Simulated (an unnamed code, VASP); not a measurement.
# Mo (Mo(100) film of 3 layers) in two plane-wave programs

One calculation is typed for both programs; each brings its own data sets. How far apart do they land? Of the first pair: The structure shown is the start of the unnamed-code relaxation below; VASP solves that cell, so the two are compared at the walk's first step.

Method: plane waves, with VASP 6.6.1 beside it; LDA, in the unnamed code.

## (1) Set-up

The cell holds 3 atoms: 3 Mo. Its edges and angles: a = 3.150 Å, b = 3.150 Å, c = 30.100 Å, α = 90.0°, β = 90.0°, γ = 90.0°. It derives from Mo. Vacuum lies along c. The height across the vacuum is the one that the program set for its solve, not the one typed.

## (2) the unnamed code: relaxation, LDA

The unnamed code runs on its default PAW (the set named soft_2) files.

The two programs are compared at the cell with which this relaxation starts, whose forces are those of its first step.

Contents of input.yaml:

```yaml
crystal:
  lattice:
    - [3.15, 0.0, 0.0]
    - [0.0, 3.15, 0.0]
    - [0.0, 0.0, 14.15]
  atoms:
    - { symbol: Mo, position: [0.0, 0.0, 0.38869258] }
    - { symbol: Mo, position: [0.5, 0.5, 0.5] }
    - { symbol: Mo, position: [0.0, 0.0, 0.61130742] }
  periodic: [true, true, false]
kpoints:
  mp_grid: { grid: [6, 6, 1] }
hamiltonian:
  xc: lda
scf:
  occupations: { method: gaussian, width: 0.1 }
output:
  forces: true
  stress: true
  eigenvalues: true
relax:
  adjacent_minimum: "off"
  f_tol: 0.05
  max_steps: 80
  cell: { stress_2d_tol: 0.02 }
```

Started as:

```sh
$ dft run input.yaml --threads 4 --pin off --max-ram 16384MiB --backend cpu --events-out ev --progress --plain --runs-dir out
```

Numbers of over 12 decimals in the logs are rounded to 6 here.

The log of the run:

```text
Warning: crystal.periodic: the lattice vector that does not repeat stood 0.000° off the slab's normal, 14.150 Å along it as the deck builds it. The run solves the slab on a vector along the normal, 30.100 Å long, with every atom where it was (on the deck's vector they left 11.00 Å outside them, and the widest stretch free of ions among them is 1.57 Å). A fractional position that the run reports is one of the run's ce [...]
The last accepted step is kept in <dir> (removed where the run ends without a failure and the disk answers)
crystal.periodic: the lattice vector that does not repeat stood 0.000° off the slab's normal, 14.150 Å along it as the deck builds it. The run solves the slab on a vector along the normal, 30.100 Å long, with every atom where it was (on the deck's vector they left 11.00 Å outside them, and the widest stretch free of ions among them is 1.57 Å). A fractional position that the run reports is one of the run's cell, which [...]
Engine: dft, aarch64-unknown-linux-gnu
Pseudopotentials: kind: paw
Pseudopotential: Mo, paw, valence charge 14, recommended cutoff 420 eV (normal), Mo.paw
Functional definition: SPW92
  exchange = slater_x
  correlation = pw_c
Crystal: 3 atoms, lattice volume = 298.667 Å³
Basis set: ecut = 420 eV, 5885 PW (Γ)
Bands: 26, of which v1, the nominal top of the filled ones, is band 21 counted from 1 (20 counted from 0)
Symmetry: 16 space group operations
Space group: P4/mmm (ITA 123), of the structure as read, at distance tolerance 6.7e-5 Å
k-points: 10 of 36
Non-local potential: Mo, projectors of the file, l = 0: 3, l = 1: 2, l = 2: 2, l = 3: 1
PAW form: soft (Blöchl's): semilocal exchange-correlation on the pseudo side does not see the compensation charge
PAW frozen core: Mo, regenerated for the run's functional, and the local potential with it (the file was generated under x = pbe(κ = 0.804, μ = 0.219515), c = pbe(β = 0.066725))
PAW one-centre angular grid: Mo, 590 points (default); XC on 64 Gauss nodes
Initial density: superposition of atomic densities (neutral atoms: chi_scale 0, normalization atom), corrected by the library's trained network
Initial wavefunctions: pseudopotential atomic-orbital guess
Functional: x = slater, c = lda
SCF iter   1: F=—  HF=-14523.304572 eV  |F-HF|=—  |Δ(HF+E_count)|=         —  Δρ=5.27e-3  dr2=1.01e-1  ethr=1.77e-3  ⟨swp⟩=10.3  Hψ=1668  notcnv=0
preconditioner: auto → LDOS  [metal: Δε(μ)=0.024 eV  Ē_g=3.166 eV  σ=0.100 eV  W_gap=0.14  n_scr=18 (ndim 8)  ℏωp=9.1 eV  f_vac=0.747  D(μ)=10.18/eV (n_scr^D=82)  β→1.0]
SCF iter   2: F=—  HF=-14523.290888 eV  |F-HF|=—  |Δ(HF+E_count)|=   1.37e-2  Δρ=3.09e-3  dr2=2.19e-2  ethr=2.41e-4  ⟨swp⟩=3.6  Hψ=664  notcnv=0  defer=3
SCF iter   3: F=—  HF=-14523.287364 eV  |F-HF|=—  |Δ(HF+E_count)|=   3.52e-3  Δρ=9.31e-4  dr2=4.36e-3  ethr=5.21e-5  ⟨swp⟩=3.2  Hψ=514  notcnv=0  defer=3
SCF iter   4: F=—  HF=-14523.286862 eV  |F-HF|=—  |Δ(HF+E_count)|=   5.02e-4  Δρ=3.33e-4  dr2=5.90e-4  ethr=1.04e-5  ⟨swp⟩=2.4  Hψ=377  notcnv=0  defer=3
[...]
SCF 5 converged in 6 iterations: F = -14524.143932 eV  dr2 = 2.69e-7
relax step   5: F+E_penalty+E_count = -14524.14393168 eV  Δ(F+E_penalty+E_count) = -8.278e-3 eV  max|allowed force component| = 3.211e-2 eV/Å  Δτ_max = 0.0391 Å  P = +0.386 N/m  Ω = 251.447 Å³  energy of the carried Pulay correction = +5.437e-4 eV  fix = [c, alpha, beta]  reactions: c +0.000 N/m  (6 SCF iters, dr2 threshold 3.00e-7 eV, accepted)
[...]
relax step   6: F+E_penalty+E_count = -14524.14414703 eV  Δ(F+E_penalty+E_count) = -2.153e-4 eV  max|allowed force component| = 7.243e-3 eV/Å  Δτ_max = 0.0023 Å  P = -0.029 N/m  Ω = 252.306 Å³  energy of the carried Pulay correction = +5.330e-4 eV  fix = [c, alpha, beta]  reactions: c -0.000 N/m  (5 SCF iters, dr2 threshold 2.15e-7 eV, accepted)
[...]
relax step   7: F+E_penalty+E_count = -14524.14416384 eV  Δ(F+E_penalty+E_count) = -1.682e-5 eV  max|allowed force component| = 4.810e-3 eV/Å  Δτ_max = 0.0020 Å  P = -0.014 N/m  Ω = 252.095 Å³  energy of the carried Pulay correction = +5.356e-4 eV  fix = [c, alpha, beta]  reactions: c -0.000 N/m  (6 SCF iters, dr2 threshold 1.21e-9 eV, accepted)
[...]
relax step   8: F+E_penalty+E_count = -14524.14379687 eV  Δ(F+E_penalty+E_count) = +3.670e-4 eV  max|allowed force component| = 4.674e-3 eV/Å  Δτ_max = 0.0000 Å  P = -0.016 N/m  Ω = 252.095 Å³  fix = [c, alpha, beta]  reactions: c -0.000 N/m  stress off target by 1.62e-2 N/m on what of the cell is left free  SCF on the basis re-selected at this cell (its energy is not comparable with the rows above)  (7 SCF iters)
basis re-selected at this cell: Δ(F+E_penalty+E_count) = +3.670e-4 eV, ΔP = -0.002 N/m vs the last step (what re-selecting the basis moved, of the pressure what is left beyond the Pulay correction that the steps carried, after the strain that the cell walked since its last selection, with what the two solves' SCF thresholds leave and, on support functions, any second-order correction that the steps lacked; it is no measure of the basis error at this ecutwfc). The dense FFT grid was sized anew with the basis: this SCF ran on 20×20×216 points, the steps before it on 24×24×216, so part of this shift can come from that change (see relax.cell in the input reference). [rest of the remark cut]
SCF converged after 7 iterations
Free energy (F): -14524.143797 eV
Harris-Foulkes:  -14524.143797 eV  (|F-HF|=2.00e-11)
Internal energy: -14524.122693 eV  (E = F + TS)
E sigma→0 (E₀):  -14524.133245 eV
Entropy (-TS):   -0.021104 eV (-7.035 meV/atom)
Fermi energy:    -4.640136 eV
--- Per-component energies (eV) ---
  E_band       = -1234.861478
  E_kinetic    = 1328.915917
  E_local      = -115259.522700  (includes V_loc(G=0)·N_el)
  E_nonlocal   = 449.281277
  E_hartree    = 56687.597719
  E_xc         = -545.268168
  E_vxc        = -683.401922  (∫ρ·V_xc dr)
  E_paw        = -9270.403637  (= ΣΔE_a)
  E_vpaw       = -445.329487  (= ΣTr[D̂ρ^β])
  E_aug_tail   = 0.000089  (compensation charges beyond the density's cutoff)
  E_ewald      = 52083.858362
  E_core_change = 1.418449  (= ΣΔE_core)
  E_smearing   = -0.021104  (= −TS)
  E_closure    = -0.000000  (closes the sum)
  Σ components = -14524.143797   (vs F -14524.143797, Δ=0.00e0)
--- Forces (eV/Å), atoms counted from 1 ---
  atom   1  Mo    -0.00000000    -0.00000000     0.00467438
  atom   2  Mo    -0.00000000    -0.00000000     0.00000000
  atom   3  Mo     0.00000000     0.00000000    -0.00467438
  max |Σ_I F_I| component: 6.62e-23 eV/Å
--- 2D stress c σ (N/m, compression-positive) ---
       -0.016211       0.000000       0.000000
        0.000000      -0.016211      -0.000000
        0.000000      -0.000000      -0.000000
  P = ½ c Tr σ = -0.0162 N/m
--- Band table (eV; the first three rows and the last of 10) ---
  k-point 0: bands = [... 17 lower, -5.8301, -5.8301, -5.2444, -5.0321, -4.7678, -4.3629, -4.0120, -4.0120, ... 1 higher]
  k-point 1: bands = [... 17 lower, -5.9591, -5.8465, -5.7487, -5.5292, -4.7187, -4.4526, -3.4736, -3.2786, ... 1 higher]
  k-point 2: bands = [... 17 lower, -6.4629, -6.0565, -5.9393, -4.9116, -4.3649, -4.1754, -4.1017, -3.5922, ... 1 higher]
  k-point 9: bands = [... 17 lower, -6.4975, -6.4975, -3.1269, -2.8719, -2.8719, -2.1914, -1.4837, -1.0144, ... 1 higher]
--- Relaxed structure (7 steps of the walk, 7 accepted, 1 SCFs on fresh bases) ---
  F+E_penalty+E_count = -14524.14379687 eV   max|allowed force component| = 4.674e-3 eV/Å   (the final SCF, on the basis selected at the relaxed cell)
  cell:  # Å, volume = 252.0950 Å³
    - [2.894002, 0, 0]
    - [0, 2.894002, 0]
    - [0, 0, 30.100000]
  atoms:
    - { symbol: Mo, position: [0, 0, 0.181231] }
    - { symbol: Mo, position: [0.5, 0.5, 0.235050] }
    - { symbol: Mo, position: [0, 0, 0.288869] }
```

The job ended after 12 s (4 threads of Arm Neoverse V1, shared host; peak memory 0.54 GiB).

The column dr2 measures how far the density is from self-consistency, as an energy; F and HF (Harris–Foulkes) agree once it is small.

## (3) VASP: single point, LDA, start cell, pair 1

The same cell, functional (in two slightly different forms), mesh and smearing now go to VASP, with its own data sets.

Lines of VASP's logs that name or quote its potential files are left out.

Contents of INCAR:

```
SYSTEM = Mo
PREC = Accurate
ENCUT = 400
EDIFF = 1E-06
NELM = 120
ISMEAR = 0
SIGMA = 0.1
LREAL = .FALSE.
ALGO = Normal
GGA = CA
NBANDS = 27
LASPH = .TRUE.
LORBIT = 11
LWAVE = .FALSE.
LCHARG = .FALSE.
ISIF = 2
LDIPOL = .TRUE.
IDIPOL = 3
DIPOL = 0.5 0.5 0.235
LVHAR = .TRUE.
GGA_COMPAT = .FALSE.
NELMDL = -8
KPAR = 2
```

Contents of POSCAR:

```
Mo
1.0
    3.1500000000      0.0000000000      0.0000000000
    0.0000000000      3.1500000000      0.0000000000
    0.0000000000      0.0000000000     30.1000000000
Mo
3
Direct
    0.0000000000      0.0000000000      0.1827242525
    0.5000000000      0.5000000000      0.2350498339
    0.0000000000      0.0000000000      0.2873754153
```

Contents of KPOINTS:

```
Automatic mesh
0
Gamma
6 6 1
0 0 0
```

PAW data sets: Mo_sv (LDA family, release 64).

Started as:

```sh
$ mpirun -np 2 vasp_std
```

The log of the run:

```text
[banner, memory and clock lines left out]
running    2 mpi-ranks, on    1 nodes
 distrk:  each k-point on    1 cores,    2 groups
 distr:  one band on    1 cores,    1 groups

 POSCAR found type information on POSCAR Mo
 POSCAR found :  1 types and       3 ions
 LDA part: xc-table for (Slater(with rela. corr.)+CA(PZ))
 , standard interpolation
 POSCAR, INCAR and KPOINTS ok, starting setup
 FFT: planning ... GRIDC
 FFT: planning ... GRID_SOFT
 FFT: planning ... GRID
 WAVECAR not read
 entering main loop
       N       E                     dE             d eps       ncg     rms          rms(c)
DAV:   1     0.231807758879E+03    0.23181E+03   -0.23661E+04   860   0.101E+03
DAV:   2    -0.261173610373E+02   -0.25793E+03   -0.25460E+03   697   0.305E+02
DAV:   3    -0.341253227323E+02   -0.80080E+01   -0.76811E+01   614   0.454E+01
DAV:   4    -0.345065310284E+02   -0.38121E+00   -0.37038E+00   816   0.661E+00
DAV:   5    -0.345144685098E+02   -0.79375E-02   -0.78415E-02   665   0.743E-01
DAV:   6    -0.345147033876E+02   -0.23488E-03   -0.23392E-03   800   0.124E-01
DAV:   7    -0.345147058753E+02   -0.24877E-05   -0.24865E-05   665   0.146E-02
DAV:   8    -0.345147060134E+02   -0.13815E-06   -0.13779E-06   568   0.256E-03    0.191E+01
DAV:   9    -0.325262442060E+02    0.19885E+01   -0.21655E+01   664   0.265E+01    0.106E+01
DAV:  10    -0.329312495583E+02   -0.40501E+00   -0.23598E+01   612   0.256E+01    0.106E+01
DAV:  11    -0.312064362725E+02    0.17248E+01   -0.12195E+01   649   0.156E+01    0.200E+00
DAV:  12    -0.311952241758E+02    0.11212E-01   -0.24672E-01   649   0.309E+00    0.151E+00
DAV:  13    -0.311757068487E+02    0.19517E-01   -0.18569E-01   647   0.282E+00    0.127E+00
DAV:  14    -0.311706038962E+02    0.51030E-02   -0.18645E-02   654   0.124E+00    0.380E-01
[...]
DAV:  22    -0.311710684869E+02   -0.31235E-04   -0.42637E-06   528   0.147E-02    0.270E-03
DAV:  23    -0.311710888433E+02   -0.20356E-04   -0.17355E-06   391   0.456E-03    0.391E-03
DAV:  24    -0.311710932974E+02   -0.44541E-05   -0.13010E-06   387   0.945E-03    0.106E-03
DAV:  25    -0.311710966266E+02   -0.33292E-05   -0.20737E-07   319   0.226E-03    0.130E-03
DAV:  26    -0.311711007063E+02   -0.40797E-05   -0.15137E-07   347   0.210E-03    0.430E-04
DAV:  27    -0.311711017687E+02   -0.10624E-05   -0.18729E-08   303   0.782E-04    0.342E-04
DAV:  28    -0.311711028326E+02   -0.10639E-05   -0.43451E-08   308   0.938E-04    0.205E-04
DAV:  29    -0.311711030391E+02   -0.20650E-06   -0.68694E-09   288   0.420E-04
   1 F= -.31171103E+02 E0= -.31144517E+02  d E =-.531725E-01
```

Parts of OUTCAR (step 3):

```text
ion  position               nearest neighbor table
   1  0.000  0.000  0.183-   2 2.73   2 2.73   2 2.73   2 2.73   3 3.15
   2  0.500  0.500  0.235-   1 2.73   3 2.73   1 2.73   3 2.73   1 2.73   3 2.73   1 2.73   3 2.73

  LATTYP: Found a simple tetragonal cell.
 ALAT       =     3.1500000000
 C/A-ratio  =     9.5555555556

 Subroutine GETGRP returns: Found 16 space group operations
 (whereof  8 operations were pure point group operations)

The static configuration has the point symmetry C_4v.
 The point group associated with its full space group is D_4h.

 Found     10 irreducible k-points:

   k-points           NKPTS =     10   k-points in BZ     NKDIM =     10   number of bands    NBANDS=     27

   dimension x,y,z NGX =    24 NGY =   24 NGZ =  196
   dimension x,y,z NGXF=    48 NGYF=   48 NGZF=  392

   ENCUT  =  400.0 eV  29.40 Ry    5.42 a.u.   5.14  5.14 49.09*2*pi/ulx,y,z

   NELECT =      42.0000    total number of electrons

 k-points in reciprocal lattice and weights: Automatic mesh
   0.00000000  0.00000000  0.00000000       0.028
   0.16666667  0.00000000  0.00000000       0.111
   0.33333333  0.00000000  0.00000000       0.111
   0.50000000  0.00000000  0.00000000       0.056
   0.16666667  0.16666667  0.00000000       0.111
   0.33333333  0.16666667  0.00000000       0.222
   0.50000000  0.16666667  0.00000000       0.111
   0.33333333  0.33333333  0.00000000       0.111
   0.50000000  0.33333333  0.00000000       0.111
   0.50000000  0.50000000  0.00000000       0.028

 dipolmoment           0.000000      0.000000      0.000000 electrons x Angstroem

 average (electrostatic) potential at core
       1 -83.4579       2 -83.4847       3 -83.4579

 E-fermi :  -1.7019

 k-point     1 :       0.0000    0.0000    0.0000
  band No.  band energies     occupation
    ...
     18      -2.7103      2.00000
     19      -2.7103      2.00000
     20      -2.2347      2.00000
     21      -1.9325      1.99889
     22      -1.7385      1.39531
     23      -1.5931      0.12367
     24      -1.5931      0.12367
     25      -1.3206      0.00000
     26      -0.3432      0.00000
     27       0.7355      0.00000

 k-point     2 :       0.1667    0.0000    0.0000
  band No.  band energies     occupation
    ...
     18      -3.0251      2.00000
     19      -2.9512      2.00000
     20      -2.7321      2.00000
     21      -2.3569      2.00000
     22      -1.6819      0.77739
     23      -1.1543      0.00000
     24      -1.0983      0.00000
     25      -0.7723      0.00000
     26      -0.5330      0.00000
     27      -0.0873      0.00000

 k-point     3 :       0.3333    0.0000    0.0000
  band No.  band energies     occupation
    ...
     17      -3.7979      2.00000
     18      -3.5139      2.00000
     19      -3.0247      2.00000
     20      -2.5390      2.00000
     21      -1.8480      1.96113
     22      -1.4350      0.00016
     23      -0.9935      0.00000
     24      -0.9236      0.00000
     25      -0.8130      0.00000
     26      -0.6949      0.00000
    ...

  Total      -10.6304032    -10.6304032     -6.3094703      0.0000000      0.0000000     -0.0000000
  in kB      -57.0259746    -57.0259746    -33.8466648      0.0000000      0.0000000     -0.0000000
  external PRESSURE =     -49.2995380 kB  Pullay stress =       0.0000000 kB

  energy-cutoff  :      400.00
  volume of cell :      298.67
      direct lattice vectors                 reciprocal lattice vectors
     3.150000000  0.000000000  0.000000000     0.317460317  0.000000000  0.000000000
     0.000000000  3.150000000  0.000000000     0.000000000  0.317460317  0.000000000
     0.000000000  0.000000000 30.100000000     0.000000000  0.000000000  0.033222591

 POSITION                                       TOTAL-FORCE (eV/Angst)
 -----------------------------------------------------------------------------------
      0.00000      0.00000      5.50000         0.000000     -0.000000      1.928361
      1.57500      1.57500      7.07500        -0.000000      0.000000     -0.000000
      0.00000      0.00000      8.65000        -0.000000     -0.000000     -1.928361
 -----------------------------------------------------------------------------------
    total drift:                                0.000000     -0.000000     -0.000061

  FREE ENERGIE OF THE ION-ELECTRON SYSTEM (eV)
  ---------------------------------------------------
  free  energy   TOTEN  =       -31.1711030391 eV

  energy  without entropy=      -31.1179305511  energy(sigma->0) =      -31.14451680

 vacuum level on the upper side and lower side of the slab         2.743         2.743

 total charge
# of ion       s       p       d       tot
------------------------------------------
    1        2.340   6.075   3.882  12.297
    2        2.389   6.190   3.893  12.472
    3        2.340   6.075   3.882  12.297
--------------------------------------------------
tot          7.069  18.340  11.657  37.066

[... 3 further parts left out ...]
```

The run ends at a pressure of -4.93 GPa, with forces up to 1.9 eV/Å.

## (4) Differences

Known differences besides the potentials themselves: the two LDA forms differ slightly; the unnamed code cuts the interaction across the vacuum, VASP repeats the sheet with a dipole correction (LDIPOL); the cutoff is 420 eV in the unnamed code and 400 eV in VASP; VASP's log shows a relativistic correction to its local exchange, the unnamed code's none. Total energies have different zeros and are not compared.

Forces (eV/Å; atoms numbered as in POSCAR):

```csv
atom,"unnamed code x, y, z","VASP x, y, z"
Mo1,"0.000, 0.000, 1.984","0.000, 0.000, 1.928"
Mo2,"0.000, 0.000, 0.000","0.000, 0.000, 0.000"
Mo3,"0.000, 0.000, -1.984","0.000, 0.000, -1.928"
```

The forces differ by 26 meV/Å r.m.s., which is 2.9 % of the r.m.s. force of 0.909 eV/Å (both taken over all components). Where the cell holds vacuum, a pressure given here is an average over it and none of the material.

## (5) the unnamed code: relaxation, LDA

This run makes the geometry at which the two programs are then compared.

The structure compared here is the end of the unnamed-code relaxation.

This is the run of step 2 again, met here at its other cell.

## (6) VASP: single point, LDA, relaxed cell, pair 2

The same cell, functional (in two slightly different forms), mesh and smearing now go to VASP, with its own data sets.

INCAR is that of step 3.

Contents of POSCAR:

```
Mo
1.0
    2.8940020412      0.0000000000      0.0000000000
    0.0000000000      2.8940020412      0.0000000000
    0.0000000000      0.0000000000     30.0999999720
Mo
3
Direct
    0.0000000000      0.0000000000      0.1812306955
    0.5000000000      0.5000000000      0.2350498341
    0.0000000000      0.0000000000      0.2888689728
```

KPOINTS is that of step 3.

Started as:

```sh
$ mpirun -np 2 vasp_std
```

The log of the run:

```text
[... set-up lines as in an earlier step ...]
 entering main loop
       N       E                     dE             d eps       ncg     rms          rms(c)
DAV:   1     0.277845056567E+03    0.27785E+03   -0.24148E+04   836   0.104E+03
DAV:   2    -0.261637310492E+02   -0.30401E+03   -0.29966E+03   668   0.335E+02
DAV:   3    -0.351181237590E+02   -0.89544E+01   -0.85716E+01   600   0.514E+01
DAV:   4    -0.354604238300E+02   -0.34230E+00   -0.33468E+00   749   0.711E+00
[...]
DAV:  25    -0.319828622025E+02   -0.39084E-05   -0.29712E-07   331   0.335E-03    0.108E-03
DAV:  26    -0.319828657338E+02   -0.35313E-05   -0.15114E-07   328   0.160E-03    0.809E-04
DAV:  27    -0.319828662000E+02   -0.46619E-06   -0.22988E-08   297   0.130E-03
   1 F= -.31982866E+02 E0= -.31972267E+02  d E =-.211990E-01
```

OUTCAR, selected parts (step 6):

```text
  Total        0.1182116      0.1182116      0.0440098      0.0000000      0.0000000     -0.0000000
  in kB        0.7512881      0.7512881      0.2797024      0.0000000      0.0000000     -0.0000000
  external PRESSURE =       0.5940929 kB  Pullay stress =       0.0000000 kB

 POSITION                                       TOTAL-FORCE (eV/Angst)
 -----------------------------------------------------------------------------------
      0.00000      0.00000      5.45504         0.000000      0.000000     -0.087264
      1.44700      1.44700      7.07500         0.000000      0.000000      0.000000
      0.00000      0.00000      8.69496         0.000000     -0.000000      0.087264
 -----------------------------------------------------------------------------------
    total drift:                               -0.000000      0.000000      0.000092

  FREE ENERGIE OF THE ION-ELECTRON SYSTEM (eV)
  ---------------------------------------------------
  free  energy   TOTEN  =       -31.9828662000 eV

  energy  without entropy=      -31.9616671586  energy(sigma->0) =      -31.97226668

[... 1 part as in an earlier step ...]

[... 2 further parts left out ...]
[key lines of the parts left out:]
E-fermi :  -1.3828
```

The run ends at a pressure of 0.06 GPa, with forces up to 0.087 eV/Å.

(Continued in part 2 of 2.)

[Lines on the potential files, build, host, timing and source positions are cut from VASP's logs without a mark.]

[Logs are printed without paths, hosts, clocks, repeated set-up lines and the standing remarks that a program may print on its own settings, such as how far it seeks lower states.]

[Hosts, paths, dates, database ids (printed as entryN), source tags and the programs' standing remarks are cut or masked in the printed files.]

[VASP runs that did not converge can be left out without a line of their own.]
